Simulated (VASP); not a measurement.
# YTl (Pm-3m) in VASP: a series of runs

One crystal, YTl, is run at these levels: PBEsol; tasks: single point.

All numbers are computed with VASP 6.6.1; they aren't measurements. Logs are shortened: lines on timing, memory, paths and dates and some standing lists are left out, and cuts for length are marked.

### 1 Starting point

It takes space group Pm-3m (No. 221, cubic). The conventional cell has a = 3.763 Å, b = 3.763 Å, c = 3.763 Å, α = 90.00°, β = 90.00°, γ = 90.00°. Y (site symmetry m-3m) is surrounded by 8 Tl at 3.26 Å. Around Tl (site symmetry m-3m) lie 8 Y at 3.26 Å.

The cell comes from a database or a generator and needn't be the stable form of this composition.

### 2 Single point, PBEsol

Input file INCAR:

```
PREC = Accurate ; ENCUT = 520
EDIFF = 1E-6 ; ISMEAR = 0
SIGMA = 0.05 ; LREAL = False
LASPH = True ; NELM = 60
ALGO = Normal ; ISIF = 2
LWAVE = False ; LCHARG = True
GGA = PS ; LELF = True
LVHAR = True ; NBANDS = 19
```

Input file KPOINTS:

```
regular mesh
0
Gamma
  8 8 8
```

Input file POSCAR:

```
YTl
1.0
    3.7634625095      0.0000000000      0.0000000000
    0.0000000000      3.7634625095      0.0000000000
    0.0000000000      0.0000000000      3.7634625095
Y Tl
1 1
Direct
    0.0000000000      0.0000000000      0.0000000000
    0.5000000000      0.5000000000      0.5000000000
```

Potentials or basis: VASP PAW PBE potentials, release 64 (Y_sv, Tl_d).

Command:

```console
$ cat potpaw_PBE.64/Y_sv/POTCAR potpaw_PBE.64/Tl_d/POTCAR > POTCAR
$ mpirun -np 1 vasp_std > vasp.out
```

OUTCAR:

```text
PREC = Accurate
   ENCUT = 520
   EDIFF = 1E-6
   ISMEAR = 0
   LREAL = False
   LASPH = True
   NELM = 60
   ISIF = 2
   GGA = PS

 ion  position               nearest neighbor table
   1  0.000  0.000  0.000-   2 3.26   2 3.26   2 3.26   2 3.26   2 3.26   2 3.26   2 3.26   2 3.26

   2  0.500  0.500  0.500-   1 3.26   1 3.26   1 3.26   1 3.26   1 3.26   1 3.26   1 3.26   1 3.26

  LATTYP: Found a simple cubic cell.
 ALAT       =     3.7634625095

  Lattice vectors:

 A1 = (   3.7634625095,   0.0000000000,   0.0000000000)
 A2 = (   0.0000000000,   3.7634625095,   0.0000000000)
 A3 = (   0.0000000000,   0.0000000000,   3.7634625095)

Analysis of symmetry for initial positions (statically):
=====================================================================
 Subroutine PRICEL returns:
 Original cell was already a primitive cell.

 Routine SETGRP: Setting up the symmetry group for a
 simple cubic supercell.

 Subroutine GETGRP returns: Found 48 space group operations
 (whereof 48 operations were pure point group operations)
 out of a pool of 48 trial point group operations.

The static configuration has the point symmetry O_h .

Analysis of symmetry for dynamics (positions and initial velocities):
=====================================================================
 Subroutine PRICEL returns:
 Original cell was already a primitive cell.

 Routine SETGRP: Setting up the symmetry group for a
 simple cubic supercell.

 Subroutine GETGRP returns: Found 48 space group operations
 (whereof 48 operations were pure point group operations)
 out of a pool of 48 trial point group operations.

The dynamic configuration has the point symmetry O_h .

 Subroutine INISYM returns: Found 48 space group operations
 (whereof 48 operations are pure point group operations),
 and found     1 'primitive' translations

----------------------------------------------------------------------------------------

                                     Primitive cell

  volume of cell :      53.3044

  direct lattice vectors                    reciprocal lattice vectors
     3.763462510  0.000000000  0.000000000     0.265712757  0.000000000  0.000000000
     0.000000000  3.763462510  0.000000000     0.000000000  0.265712757  0.000000000
     0.000000000  0.000000000  3.763462510     0.000000000  0.000000000  0.265712757

  length of vectors
     3.763462510  3.763462510  3.763462510     0.265712757  0.265712757  0.265712757

  position of ions in fractional coordinates (direct lattice)
[... 74 lines left out ...]
   LNONCOLLINEAR =      F non collinear calculations
   LSORBIT =      F    spin-orbit coupling
   LASPH  =      T    aspherical Exc in radial PAW
   ENCUT  =  520.0 eV  38.22 Ry    6.18 a.u.   7.00  7.00  7.00*2*pi/ulx,y,z
   NELM   =     60;   NELMIN=  2; NELMDL= -5     # of ELM steps
   EDIFF  = 0.1E-05   stopping-criterion for ELM
   LREAL  =      F    real-space projection
   EDIFFG = 0.1E-04   stopping-criterion for IOM
   NSW    =      0    number of steps for IOM
   IBRION =     -1    ionic relax: 0-MD 1-quasi-New 2-CG
   NFREE  =      0    steps in history (QN), initial steepest desc. (CG)
   ISIF   =      2    stress and relaxation
   ISYM   =      2    0-nonsym 1-usesym 2-fastsym
   POTIM  = 0.5000    time-step for ionic-motion
   TEBEG  =    0.0;   TEEND  =   0.0 temperature during run
   PSTRESS=    0.0 pullay stress
   NELECT =      24.0000    total number of electrons
   NUPDOWN=      -1.0000    fix difference up-down
   EMIN   =  10.00;   EMAX   =-10.00  energy-range for DOS
   EFERMI =   0.00;   METHOD = LEGACY
   ISMEAR =     0;   SIGMA  =   0.05  broadening in eV -4-tet -1-fermi 0-gaus
   EFERMI_NEDOS =   21; number of points for ismear=-14 and -15
   IALGO  =     38    algorithm
   IMIX   =      4    mixing-type and parameters
     AMIX     =   0.40;   BMIX     =  1.00
     AMIX_MAG =   1.60;   BMIX_MAG =  1.00
  volume/ion in A,a.u.               =      26.65       179.86
  Fermi-wavevector in a.u.,A,eV,Ry     =   1.254751  2.371136 21.421023  1.574401
  Thomas-Fermi vector in A             =   2.388541
   LORBIT       =      0    0 simple, 1 ext, 2 COOP (PROOUT), +10 PAW based schemes
   GGA     = PS    functional components
   LHFCALC =     F    Hartree Fock is set to
   AEXX    =    0.0000 exact exchange contribution
   IVDW    =     0    specifies the selected vdW correction
   LEPSILON=     F    determine dielectric tensor
   LRPA    =     F    only Hartree local field effects (RPA)
 non-spin polarized calculation
 Gauss-broadening in eV      SIGMA  =   0.05
  energy-cutoff  :      520.00
  volume of cell :       53.30
 maximum number of plane-waves:      1472
 NGX is ok and might be reduce to    28
   NGX = 13   NGY = 13   NGZ = 13

 number of electron      24.0000008 magnetization

 Free energy of the ion-electron system (eV)
  ---------------------------------------------------
  ext. energy  EPLUGINS =         0.00000000
  ---------------------------------------------------
  free energy    TOTEN  =       -10.38031225 eV

  energy without entropy =      -10.37780417  energy(sigma->0) =      -10.37905821

 E-fermi :   5.8836     XC(G=0): -10.5769

 val. band max:        5.8810338525   @ k =   0.3750   0.0000   0.0000
 cond. band min:       5.9032586226   @ k =   0.5000   0.0000   0.0000
 fundamental gap:      0.0222247701
 Fermi energy:         5.8835669755

 k-point     1 :       0.0000    0.0000    0.0000
  band No.  band energies     occupation
      1     -37.0903      2.00000
      2     -17.0269      2.00000
      3     -17.0269      2.00000
      4     -17.0269      2.00000
      5      -5.7901      2.00000
      6      -5.7901      2.00000
[... 505 lines left out ...]
      6      -5.6569      2.00000
[... 11 lines left out ...]
     18      11.7671      0.00000
     19      12.9200      0.00000

 [... further k-points ...]
[... 5 lines left out ...]
  --------------------------------------------------------------------------------------
  -------------------------------------------------------------------------------------
  Total       -0.5081005     -0.5081005     -0.5081005      0.0000000      0.0000000      0.0000000
  in kB      -15.2720532    -15.2720532    -15.2720532      0.0000000      0.0000000      0.0000000
  external PRESSURE =     -15.2720532 kB  Pullay stress =       0.0000000 kB

 VOLUME and BASIS-vectors are now :
 -----------------------------------------------------------------------------
  energy-cutoff  :      520.00
  volume of cell :       53.30
      direct lattice vectors                 reciprocal lattice vectors
     3.763462510  0.000000000  0.000000000     0.265712757  0.000000000  0.000000000
     0.000000000  3.763462510  0.000000000     0.000000000  0.265712757  0.000000000
     0.000000000  0.000000000  3.763462510     0.000000000  0.000000000  0.265712757

 POSITION                                       TOTAL-FORCE (eV/Angst)
 -----------------------------------------------------------------------------------
      0.00000      0.00000      0.00000         0.000000      0.000000      0.000000
      1.88173      1.88173      1.88173         0.000000      0.000000      0.000000
 -----------------------------------------------------------------------------------
    total drift:                                0.000000      0.000000      0.000000

  FREE ENERGIE OF THE ION-ELECTRON SYSTEM (eV)
  ---------------------------------------------------
  free  energy   TOTEN  =       -10.3803122533 eV

  energy  without entropy=      -10.3778041672  energy(sigma->0) =      -10.37905821
```

OSZICAR:

```text
N       E                     dE             d eps       ncg     rms          rms(c)
DAV:   1     0.103883508986E+03    0.10388E+03   -0.12950E+04  1338   0.123E+03
DAV:   2    -0.741804092074E+01   -0.11130E+03   -0.10929E+03  1510   0.273E+02
DAV:   3    -0.108558295307E+02   -0.34378E+01   -0.33933E+01  1971   0.354E+01
DAV:   4    -0.109071115979E+02   -0.51282E-01   -0.51168E-01  1575   0.397E+00
DAV:   5    -0.109079842290E+02   -0.87263E-03   -0.87257E-03  1588   0.473E-01    0.246E+01
DAV:   6    -0.104724700296E+02    0.43551E+00   -0.50870E-01  1430   0.442E+00    0.159E+01
DAV:   7    -0.103992375767E+02    0.73232E-01   -0.69213E-01  1551   0.486E+00    0.254E+00
DAV:   8    -0.103828802942E+02    0.16357E-01   -0.16937E-01  1437   0.242E+00    0.115E+00
DAV:   9    -0.103802981197E+02    0.25822E-02   -0.98855E-03  1468   0.533E-01    0.154E-01
DAV:  10    -0.103803529884E+02   -0.54869E-04   -0.69634E-04  1563   0.148E-01    0.318E-01
DAV:  11    -0.103803113510E+02    0.41637E-04   -0.24481E-04  1434   0.905E-02    0.354E-02
DAV:  12    -0.103803122533E+02   -0.90236E-06   -0.97902E-06  1625   0.184E-02
   1 F= -.10380312E+02 E0= -.10379058E+02  d E =-.250809E-02
```

stdout:

```text
POSCAR found type information on POSCAR Y Tl
 POSCAR found :  2 types and       2 ions
 scaLAPACK will be used
 -----------------------------------------------------------------------------
|                                                                             |
|                                                                             |
|     You enforced a specific xc type in the INCAR file but a different       |
|     I HOPE YOU KNOW WHAT YOU ARE DOING!                                     |
|                                                                             |
 -----------------------------------------------------------------------------

 LDA part: xc-table for (Slater+PW92), standard interpolation
 POSCAR, INCAR and KPOINTS ok, starting setup
 FFT: planning ... GRIDC
 FFT: planning ... GRID_SOFT
 FFT: planning ... GRID
 WAVECAR not read
 entering main loop
```

Wall time 26 s (1 thread of Intel Xeon Platinum 8375C at 2.90GHz (Ice Lake), shared host); peak memory 0.19 GiB.

What came out:

```yaml
Free_energy: -10.3803 eV
Pressure: -1.5 GPa
Band_gap_on_the_k_mesh: none (metal or under the smearing width)
```

Levels at points of the mesh, in eV from the Fermi level:
| k point | band 9 | band 10 | band 11 | band 12 | band 13 | band 14 | band 15 | band 16 |
| --- | --- | --- | --- | --- | --- | --- | --- | --- |
| (0.00, 0.00, 0.00) | -11.44 | -9.01 | -0.12 | -0.12 | 3.06 | 3.06 | 3.06 | 3.50 |
| (0.50, 0.00, 0.00) | -11.40 | -6.89 | -4.14 | 0.02 | 0.61 | 0.61 | 3.39 | 4.47 |
| (0.50, 0.50, 0.00) | -11.22 | -6.36 | -1.46 | -1.46 | -0.11 | 2.37 | 2.37 | 4.13 |
| (0.50, 0.50, 0.50) | -11.21 | -4.36 | -2.49 | -2.49 | -2.49 | 4.21 | 4.21 | 4.21 |

Caveat: the PAW data sets were made with another functional, which shifts forces and pressure a little. Spin-orbit coupling is left out, which matters for the levels of Tl.

### 3 Single point, PBEsol

This run uses another cell than the first one, of 26.57 Å³/atom, 0.997 times its volume.

Input file INCAR:

```
SYSTEM = YTl
  PREC = Accurate
  ENCUT = 520
  EDIFF = 1E-6
  ISMEAR = 0
  SIGMA = 0.05
  LREAL = .False.
  LASPH = .True.
  NELM = 60
  ALGO = Normal
  ISIF = 2
  LWAVE = .False.
  LCHARG = .False.
  GGA = PS
  NBANDS = 19
```

Input file KPOINTS:

```
Automatic mesh
0
Gamma
  8 8 8
  0 0 0
```

Input file POSCAR:

```
YTl
1.0
    3.7595066897      0.0000000000      0.0000000000
    0.0000000000      3.7595066897      0.0000000000
    0.0000000000      0.0000000000      3.7595066897
Y Tl
1 1
Direct
    0.0000000000      0.0000000000      0.0000000000
    0.5000000000      0.5000000000      0.5000000000
```

Potentials or basis: VASP PAW PBE potentials, release 64 (Y_sv, Tl_d).

Command:

```console
$ cat potpaw_PBE.64/Y_sv/POTCAR potpaw_PBE.64/Tl_d/POTCAR > POTCAR
$ mpirun -np 1 vasp_std > vasp.out
```

Run time: 28 s. Hardware: 1 thread of Intel Xeon Platinum 8375C at 2.90GHz (Ice Lake), shared host; peak memory 0.19 GiB.

It converged, with:

| Quantity | Value |
| --- | --- |
| Free energy | -10.3817 eV |
| Pressure | -1.3 GPa |
| Band gap on the k mesh | none (metal or under the smearing width) |

Levels at points of the mesh, in eV from the Fermi level:
```
           k point  band 9  band 10  band 11  band 12  band 13  band 14  band 15  band 16
(0.00, 0.00, 0.00)  -11.44    -9.02    -0.12    -0.12     3.07     3.07     3.07     3.51
(0.50, 0.00, 0.00)  -11.41    -6.89    -4.14     0.02     0.61     0.61     3.40     4.48
(0.50, 0.50, 0.00)  -11.22    -6.37    -1.46    -1.46    -0.11     2.38     2.38     4.16
(0.50, 0.50, 0.50)  -11.21    -4.35    -2.50    -2.50    -2.50     4.23     4.23     4.23
```

Caveat: the PAW data sets were made with another functional, which shifts forces and pressure a little. Spin-orbit coupling is left out, which matters for the levels of Tl.

### 4 Single point, PBEsol

This run uses another cell than the first one, of 27.09 Å³/atom, 1.016 times its volume.

Input file INCAR:

```
SYSTEM = YTl
PREC = Accurate
ENCUT = 520
EDIFF = 1E-7
ISMEAR = 0
SIGMA = 0.05
LREAL = .False.
LASPH = .True.
NELM = 60
ALGO = Fast
ISIF = 2
LWAVE = .False.
LCHARG = .False.
GGA = PS
NBANDS = 19
```

Input file KPOINTS:

```
regular mesh
0
Gamma
  8 8 8
  0 0 0
```

Input file POSCAR:

```
YTl
1.0
    3.7839197549      0.0000000000      0.0000000000
    0.0000000000      3.7839197549      0.0000000000
    0.0000000000      0.0000000000      3.7839197549
Y Tl
1 1
Direct
    0.0000000000      0.0000000000      0.0000000000
    0.5000000000      0.5000000000      0.5000000000
```

Command:

```console
$ cat potpaw_PBE.64/Y_sv/POTCAR potpaw_PBE.64/Tl_d/POTCAR > POTCAR
$ mpirun -np 1 vasp_std > vasp.out
```

Wall time 44 s (1 thread of Intel Xeon Platinum 8375C at 2.90GHz (Ice Lake), shared host); peak memory 0.19 GiB.

The run converged. Its results:

| Item | Value |
| --- | --- |
| Free energy | -10.3698 eV |
| Pressure | -2.4 GPa |
| Band gap on the k mesh | none (metal or under the smearing width) |

Levels at points of the mesh, in eV from the Fermi level:
```csv
k point,band 10,band 11,band 12,band 13,band 14,band 15
"(0.00, 0.00, 0.00)",-8.94,-0.12,-0.12,3.00,3.00,3.00
"(0.50, 0.00, 0.00)",-6.87,-4.10,0.03,0.60,0.60,3.32
"(0.50, 0.50, 0.00)",-6.34,-1.46,-1.46,-0.14,2.32,2.32
"(0.50, 0.50, 0.50)",-4.39,-2.45,-2.45,-2.45,4.11,4.11
```

Caveat: the PAW data sets were made with another functional, which shifts forces and pressure a little. The run has no spin-orbit coupling, so splittings on Tl are missing.

### 5 The runs side by side

| cell | gap on the mesh (eV) | pressure (GPa) |
| --- | --- | --- |
| Pm-3m, 26.65 Å³/atom | none | -1.5 |
| Pm-3m, 26.57 Å³/atom | none | -1.3 |
| Pm-3m, 27.09 Å³/atom | none | -2.4 |

Alike in all rows: task single point; level PBEsol; potentials or basis VASP PAW PBE potentials, release 64 (Y_sv, Tl_d); no spin polarisation; k mesh 8 × 8 × 8; cutoff (eV) 520; smearing gaussian 0.05 eV.

Every run on the cell as given and a fine mesh finds a metal.

Caveats: the PAW data sets were made with another functional, which shifts forces and pressure a little.

Absolute energies hang on the potentials; compare differences alone.
